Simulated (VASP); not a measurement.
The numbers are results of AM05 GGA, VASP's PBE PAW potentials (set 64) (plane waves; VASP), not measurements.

The input files of a VASP run:

INCAR:
```
ISIF = 2   # forces and stress, cell fixed
LASPH = .True.
ISMEAR = -5   # tetrahedra, Bloechl
LORBIT = 11
SYSTEM = TiS2
ALGO = Normal   # blocked Davidson
NEDOS = 601
LREAL = .False.   # projection in real space or not
LMAXMIX = 4   # l cut-off of mixed one-centre charges
GGA = AM
PREC = Accurate
LEFG = .True.
LWAVE = .False.
LCHARG = .True.
NELM = 100
ENCUT = 520   # plane-wave cut-off (eV)
EDIFF = 1E-7   # SCF stop (eV)
```

POSCAR:
```
TiS2
12.4225720
  0.1348438105  -0.2335563593   0.0000000000
  0.1348438105   0.2335563593   0.0000000000
  0.0000000000   0.0000000000   0.4999999899
Ti S
1 2
Direct
  0.0000000000   0.0000000000   0.0000000000
  0.3333330000   0.6666670000   0.2294152311
  0.6666670000   0.3333330000   0.7705847689
```

### KPOINTS
```
Automatic mesh
0
Gamma
12 12 6
0 0 0
```

POTCAR, in this order: Ti_sv S (PBE.64 set). Program: vasp_std.

The resulting files:

### OUTCAR
```
 ion  position               nearest neighbor table
   1  0.000  0.000  0.000-   2 2.40   3 2.40   3 2.40   2 2.40   3 2.40   2 2.40
   2  0.333  0.667  0.229-   1 2.40   1 2.40   1 2.40
   3  0.667  0.333  0.771-   1 2.40   1 2.40   1 2.40
  LATTYP: Found a hexagonal cell.
 ALAT       =     3.3502141945
 C/A-ratio  =     1.8539966444
 Subroutine PRICEL returns:
 Original cell was already a primitive cell.
 Subroutine GETGRP returns: Found 12 space group operations
The static configuration has the point symmetry D_3d.
The dynamic configuration has the point symmetry D_3d.
 Subroutine INISYM returns: Found 12 space group operations
 Subroutine IBZKPT returns following result:
 Found    100 irreducible k-points:

 Following reciprocal coordinates:
            Coordinates               Weight
  0.000000  0.000000  0.000000      1.000000
  0.083333  0.000000  0.000000      6.000000
  0.166667  0.000000  0.000000      6.000000
  0.250000 -0.000000  0.000000      6.000000
  0.333333  0.000000  0.000000      6.000000
  0.416667  0.000000  0.000000      6.000000
  0.500000 -0.000000  0.000000      3.000000
...
```

### OSZICAR
```
       N       E                     dE             d eps       ncg     rms          rms(c)
DAV:   1     0.206640230549E+03    0.20664E+03   -0.11839E+04  3200   0.148E+03
DAV:   2    -0.250755274587E+01   -0.20915E+03   -0.20719E+03  3552   0.377E+02
DAV:   3    -0.233584600390E+02   -0.20851E+02   -0.20747E+02  5152   0.109E+02
DAV:   4    -0.239115762233E+02   -0.55312E+00   -0.55291E+00  4080   0.183E+01
DAV:   5    -0.239355930176E+02   -0.24017E-01   -0.24016E-01  5144   0.323E+00    0.154E+01
DAV:   6    -0.213519916033E+02    0.25836E+01   -0.37085E+01  4352   0.524E+01    0.107E+01
DAV:   7    -0.206228400123E+02    0.72915E+00   -0.17535E+01  4568   0.311E+01    0.567E+00
DAV:   8    -0.204340752475E+02    0.18876E+00   -0.35911E+00  4008   0.156E+01    0.262E+00
DAV:   9    -0.203739354568E+02    0.60140E-01   -0.47015E-01  4152   0.567E+00    0.594E-01
DAV:  10    -0.203741035805E+02   -0.16812E-03   -0.15879E-02  3680   0.117E+00    0.317E-01
DAV:  11    -0.203767257839E+02   -0.26222E-02   -0.12835E-02  4720   0.834E-01    0.319E-01
DAV:  12    -0.203745951715E+02    0.21306E-02   -0.79370E-03  4528   0.653E-01    0.811E-02
DAV:  13    -0.203746607286E+02   -0.65557E-04   -0.15049E-04  3512   0.104E-01    0.453E-02
DAV:  14    -0.203745303117E+02    0.13042E-03   -0.21032E-04  5016   0.987E-02    0.112E-02
DAV:  15    -0.203745297814E+02    0.53032E-06   -0.76223E-06  3352   0.217E-02    0.888E-03
DAV:  16    -0.203745241774E+02    0.56040E-05   -0.21825E-06  4640   0.907E-03    0.477E-03
DAV:  17    -0.203745256207E+02   -0.14433E-05   -0.10413E-07  2304   0.268E-03    0.218E-03
DAV:  18    -0.203745251946E+02    0.42610E-06   -0.19464E-08  2000   0.132E-03    0.867E-04
DAV:  19    -0.203745261526E+02   -0.95792E-06   -0.24353E-08  1952   0.151E-03    0.428E-04
DAV:  20    -0.203745263031E+02   -0.15051E-06   -0.43249E-09  1768   0.470E-04    0.102E-04
DAV:  21    -0.203745265407E+02   -0.23766E-06   -0.27189E-09  1824   0.401E-04    0.691E-05
DAV:  22    -0.203745264835E+02    0.57230E-07   -0.84174E-10  1728   0.239E-04
   1 F= -.20374526E+02 E0= -.20374526E+02  d E =0.000000E+00
```

**OUTCAR**
```
------------------------ aborting loop because EDIFF is reached ----------------------------------------
  FORCE on cell =-STRESS in cart. coord.  units (eV):
  Direction    XX          YY          ZZ          XY          YZ          ZX
  --------------------------------------------------------------------------------------
  Total        0.1366392      0.1366392     -0.1017357      0.0000000      0.0000000      0.0000000
  in kB        3.6260065      3.6260074     -2.6997699      0.0000000      0.0000000      0.0000000
  external PRESSURE =       1.5174146 kB  Pullay stress =       0.0000000 kB
  volume of cell :       60.38
      direct lattice vectors                 reciprocal lattice vectors
     1.675106944 -2.901370689  0.000000000     0.298488405 -0.172332340  0.000000000
     1.675106944  2.901370689  0.000000000     0.298488405  0.172332340  0.000000000
     0.000000000  0.000000000  6.211285875     0.000000000  0.000000000  0.160997259
  FREE ENERGIE OF THE ION-ELECTRON SYSTEM (eV)
  ---------------------------------------------------
  free  energy   TOTEN  =       -20.3745264835 eV

  energy  without entropy=      -20.3745264835  energy(sigma->0) =      -20.37452648

 total charge

# of ion       s       p       d       tot
------------------------------------------
    1        2.195   6.209   1.840  10.245
    2        1.349   2.365   0.000   3.714
    3        1.349   2.365   0.000   3.714
--------------------------------------------------
tot          4.893  10.939   1.840  17.672

 Electric field gradients after diagonalization (V/A^2)
 (convention: |V_zz| > |V_xx| > |V_yy|)
----------------------------------------------------------------------
 ion       V_xx      V_yy      V_zz     asymmetry (V_yy - V_xx)/ V_zz
----------------------------------------------------------------------
   1      11.361    11.357   -22.717       0.000
   2       8.823     8.822   -17.644       0.000
   3       8.823     8.822   -17.644       0.000
```
(Selected blocks of OUTCAR.)

OUTCAR:
```
 val. band max:        5.0134074880   @ k =   0.0000   0.0000   0.0000

 cond. band min:       4.7742636036   @ k =   0.0000   0.4167   0.3333


 Fermi energy:         4.8116701416

 k-point     1 :       0.0000    0.0000    0.0000
  band No.  band energies     occupation
      1     -52.3872      2.00000
      2     -28.8074      2.00000
      3     -28.7380      2.00000
      4     -28.7380      2.00000
      5      -8.9139      2.00000
      6      -7.4682      2.00000
      7      -0.3757      2.00000
      8       2.0964      2.00000
      9       2.0964      2.00000
     10       4.1588      2.00000
     11       5.0134      1.35776
     12       5.0134      0.75244
     13       5.3228      0.00000
     14       5.3228      0.00000
     15       5.6718      0.00000
     16       8.5756      0.00000

 k-point     2 :       0.0833    0.0000    0.0000
  band No.  band energies     occupation
      1     -52.3862      2.00000
      2     -28.8052      2.00000
      3     -28.7489      2.00000
      4     -28.7405      2.00000
      5      -8.8261      2.00000
      6      -7.4413      2.00000
      7      -0.2716      2.00000
      8       1.8745      2.00000
      9       2.1273      2.00000
     10       4.2318      2.00000
     11       4.2796      2.03482
     12       4.5492      2.02343
     13       5.4665      0.00000
     14       5.7635      0.00000
     15       5.8958      0.00000
     16       8.3168      0.00000

 k-point     3 :       0.1667    0.0000    0.0000
  band No.  band energies     occupation
      1     -52.3833      2.00000
      2     -28.7993      2.00000
      3     -28.7785      2.00000
      4     -28.7472      2.00000
      5      -8.5740      2.00000
      6      -7.3666      2.00000
      7       0.0282      2.00000
      8       1.4214      2.00000
      9       2.1988      2.00000
     10       3.0419      2.00000
     11       4.0332      2.00000
     12       4.3169      2.00000
     13       5.3604      0.00000
...
```

Without a dispersion term in the relaxation, distances and binding between the weakly bound layers, chains or molecules are unreliable, and so is what depends on them. For a metal the tetrahedron method with Blöchl corrections gives inexact stress and forces.

The compound is TiS2 in the 1T layered structure. It was relaxed first, which changed the volume by +5 %.
